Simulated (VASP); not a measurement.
A convergence study with VASP on ZnS (zinc blende): one setting is varied, all else stays as given below, so the limit is that of these other settings. The cell's lengths are 1 % over those of the tabulated start and one atom is moved, so it is off equilibrium.

```xyz
2
Lattice="0.0000 2.7321 2.7321 2.7321 0.0000 2.7321 2.7321 2.7321 0.0000" Properties=species:S:1:pos:R:3 pbc="T T T"
Zn     0.0000     0.0000     0.0000
S      1.4266     1.3660     1.3660
```

These are PBE GGA, VASP's PBE PAW potentials (set 64) (plane waves; VASP) values and carry that method's errors. The tightest run used: 1000 eV cut-off, 9×9×9 Γ-centred mesh, Gaussian smearing of 0.050 eV, potentials Zn S.

The reference is ENCUT = 1000, which took about 2 core-minutes. Costs are core time on shared hosts, one run each; read them as rough ratios.

Problem. Of the settings ENCUT = 150; ENCUT = 200; ENCUT = 250; ENCUT = 300; ENCUT = 350; ENCUT = 400; ENCUT = 450; ENCUT = 500; ENCUT = 550; ENCUT = 600; ENCUT = 650; ENCUT = 700; ENCUT = 750; ENCUT = 800; ENCUT = 850; ENCUT = 1000, which is the lowest that keeps the difference from the reference in E (eV/atom) within 0.001 from there on, and what does it cost?

Solution. ENCUT = 350; its cost over the reference is about 1/6.
```tsv
setting	difference in E (eV/atom)	cost over the reference
ENCUT = 150	3.4368	about 1/10
ENCUT = 200	0.2388	about 1/8
ENCUT = 250	0.0151	about 1/7
ENCUT = 300	0.0016	about 1/7
ENCUT = 350	0.0008	about 1/6
ENCUT = 400	0.0007	about 1/3
ENCUT = 450	0.0003	about 1/3
ENCUT = 500	0.0000	about 1/3
ENCUT = 550	0.0000	about 1/2
ENCUT = 600	0.0000	about 1/2
ENCUT = 650	0.0000	about 1/2
ENCUT = 700	0.0000	within a factor of 2
ENCUT = 750	0.0000	within a factor of 2
ENCUT = 800	0.0000	within a factor of 2
ENCUT = 850	0.0000	within a factor of 2
ENCUT = 1000	0.0000	reference
```

Left out are rungs that failed or repeat a setting and relaxations that didn't move; long series are thinned to 24 rows.

The compound is ZnS in the zinc blende structure. The cell was not relaxed at this level, it is distorted from the ideal structure.
